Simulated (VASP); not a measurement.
Output of a VASP run:

**OUTCAR**
```
 ion  position               nearest neighbor table
   1  0.000  0.000  0.000-   2 3.30   2 3.30   2 3.30   2 3.30   2 3.30   2 3.30   2 3.30   2 3.30
  LATTYP: Found a simple cubic cell.
 ALAT       =     3.8153769673
 Subroutine PRICEL returns:
 Original cell was already a primitive cell.
 Subroutine GETGRP returns: Found 48 space group operations
The static configuration has the point symmetry O_h .
The dynamic configuration has the point symmetry O_h .
 Subroutine INISYM returns: Found 48 space group operations
 Subroutine IBZKPT returns following result:
 Found     20 irreducible k-points:

 Following reciprocal coordinates:
            Coordinates               Weight
  0.000000  0.000000  0.000000      1.000000
  0.166667  0.000000  0.000000      6.000000
  0.333333  0.000000  0.000000      6.000000
  0.500000  0.000000  0.000000      3.000000
  0.166667  0.166667  0.000000     12.000000
  0.333333  0.166667  0.000000     24.000000
  0.500000  0.166667  0.000000     12.000000
  0.333333  0.333333  0.000000     12.000000
  0.500000  0.333333  0.000000     12.000000
  0.500000  0.500000  0.000000      3.000000
  0.166667  0.166667  0.166667      8.000000
  0.333333  0.166667  0.166667     24.000000
  0.500000  0.166667  0.166667     12.000000
  0.333333  0.333333  0.166667     24.000000
  0.500000  0.333333  0.166667     24.000000
  0.500000  0.500000  0.166667      6.000000
  0.333333  0.333333  0.333333      8.000000
  0.500000  0.333333  0.333333     12.000000
  0.500000  0.500000  0.333333      6.000000
  0.500000  0.500000  0.500000      1.000000
 Subroutine IBZKPT_HF returns following result:
   k-points           NKPTS =     20   k-points in BZ     NKDIM =    216   number of bands    NBANDS=     14
   number of dos      NEDOS =    301   number of ions     NIONS =      2
   total plane-waves  NPLWV =  21952
   dimension x,y,z NGX =    28 NGY =   28 NGZ =   28
   dimension x,y,z NGXF=    56 NGYF=   56 NGZF=   56
   ions per type =               1   1
   PREC   = accura    normal or accurate (medium, high low for compatibility)
   ISTART =      1    job   : 0-new  1-cont  2-samecut
   ICHARG =      0    charge: 1-file 2-atom 10-const
   ISPIN  =      1    spin polarized calculation?
   LNONCOLLINEAR =      F non collinear calculations
   LSORBIT =      F    spin-orbit coupling
   INIWAV =      1    electr: 0-lowe 1-rand  2-diag
   ENCUT  =  520.0 eV  38.22 Ry    6.18 a.u.   7.09  7.09  7.09*2*pi/ulx,y,z
   NELM   =     60;   NELMIN=  2; NELMDL=  0     # of ELM steps
   EDIFF  = 0.1E-05   stopping-criterion for ELM
   LREAL  =      F    real-space projection
   NLSPLINE    = F    spline interpolate recip. space projectors
   LMAXMIX     =    4 max onsite mixed and CHGCAR
   VOSKOWN=      0    Vosko Wilk Nusair interpolation
   EDIFFG = 0.1E-04   stopping-criterion for IOM
   NSW    =      0    number of steps for IOM
   NBLOCK =      1;   KBLOCK =      1    inner block; outer block
   IBRION =     -1    ionic relax: 0-MD 1-quasi-New 2-CG
   NFREE  =      0    steps in history (QN), initial steepest desc. (CG)
   ISIF   =      2    stress and relaxation
   ISYM   =      3    0-nonsym 1-usesym 2-fastsym
   TEIN   =    0.0    initial temperature
   TEBEG  =    0.0;   TEEND  =   0.0 temperature during run
   SMASS  =  -3.00    Nose mass-parameter (am)
   PSTRESS=    0.0 pullay stress
   NELECT =      20.0000    total number of electrons
   EFERMI =   0.00;   METHOD = LEGACY
   ISMEAR =     0;   SIGMA  =   0.05  broadening in eV -4-tet -1-fermi 0-gaus
   IALGO  =     38    algorithm
   LDIAG  =      T    sub-space diagonalisation (order eigenvalues)
   IMIX   =      1    mixing-type and parameters
     AMIX     =   0.40;   BMIX     =  1.00
     AMIX_MAG =   1.60;   BMIX_MAG =  1.00
     AMIN     =   0.10
   GGA     = PS    functional components
   VOSKOWN =     0    Vosko Wilk Nusair interpolation
   LHFCALC =     T    Hartree Fock is set to
   NKREDX  =     1    reduce k-point grid by
...
```

File OSZICAR:
```
       N       E                     dE             d eps       ncg     rms          rms(c)
DAV:   1    -0.752322466614E+01   -0.75232E+01   -0.29805E-01   560   0.452E+00    0.632E-01
DAV:   2    -0.752622911518E+01   -0.30044E-02   -0.24122E-02   578   0.888E-01    0.301E-01
DAV:   3    -0.752605718674E+01    0.17193E-03   -0.13284E-03   626   0.303E-01    0.129E-01
DAV:   4    -0.752599216118E+01    0.65026E-04   -0.11042E-04   620   0.101E-01    0.670E-02
DAV:   5    -0.752597098849E+01    0.21173E-04   -0.23583E-05   736   0.453E-02    0.394E-02
DAV:   6    -0.752596491954E+01    0.60689E-05   -0.74135E-06   632   0.225E-02    0.244E-02
DAV:   7    -0.752596297072E+01    0.19488E-05   -0.17709E-06   514   0.119E-02    0.153E-02
DAV:   8    -0.752596244016E+01    0.53056E-06   -0.61821E-07   310   0.752E-03
   1 F= -.75259624E+01 E0= -.75259624E+01  d E =-.301423E-17
```

### OUTCAR
```
------------------------ aborting loop because EDIFF is reached ----------------------------------------
  FORCE on cell =-STRESS in cart. coord.  units (eV):
  Direction    XX          YY          ZZ          XY          YZ          ZX
  --------------------------------------------------------------------------------------
  Total       -0.2512775     -0.2512775     -0.2512775     -0.0000000      0.0000000     -0.0000000
  in kB       -7.2485603     -7.2485603     -7.2485603     -0.0000000      0.0000000     -0.0000000
  external PRESSURE =      -7.2485603 kB  Pullay stress =       0.0000000 kB
  volume of cell :       55.54
      direct lattice vectors                 reciprocal lattice vectors
     3.815376967  0.000000000  0.000000000     0.262097300  0.000000000  0.000000000
     0.000000000  3.815376967  0.000000000     0.000000000  0.262097300  0.000000000
     0.000000000  0.000000000  3.815376967     0.000000000  0.000000000  0.262097300
  FREE ENERGIE OF THE ION-ELECTRON SYSTEM (eV)
  ---------------------------------------------------
  free  energy   TOTEN  =        -7.5259624402 eV

  energy  without entropy=       -7.5259624402  energy(sigma->0) =       -7.52596244

  exchange ACFDT corr.  =         0.00000000  see jH, gK, PRB 81, 115126
```
(Selected blocks of OUTCAR.)

**POSCAR**
```
TlCl
1
    3.8153769673     0.0000000000     0.0000000000
    0.0000000000     3.8153769673     0.0000000000
    0.0000000000     0.0000000000     3.8153769673
Tl Cl
1 1
Direct
  0.0000000000   0.0000000000   0.0000000000
  0.5000000000   0.5000000000   0.5000000000
```

### Question
Write an INCAR and KPOINTS that could have produced this output.

### Answer
This is not unique; one that fits is the input of the run itself, HSEsol screened hybrid, plane waves, VASP's PBE PAW potentials (set 64).

**INCAR**
```
PRECFOCK = Fast
LMAXMIX = 4   # l cut-off of mixed one-centre charges
ALGO = Normal   # blocked Davidson
LHFCALC = .True.
SYSTEM = TlCl
NELM = 60   # most electronic steps
GGA = PS
LWAVE = .False.
ISIF = 2   # forces and stress, cell fixed
LASPH = .True.   # aspherical one-centre terms
LCHARG = .False.
PREC = Accurate
HFSCREEN = 0.2
ISMEAR = 0   # Gaussian
EDIFF = 1E-6   # SCF stop (eV)
ENCUT = 520   # plane-wave cut-off (eV)
SIGMA = 0.05
LREAL = .False.
ISYM = 3
AEXX = 0.25
```

**KPOINTS**
```
Regular mesh
0
Gamma
 6 6 6
0 0 0
```

POTCAR, in this order: Tl_d Cl (PBE.64 set). Program: vasp_std. Read from the step before: WAVECAR.

The compound is TlCl in the CsCl type structure. This cell is one point of a volume scan, at 0.94 of the reference volume. The cell's shape comes from a PBE relaxation.
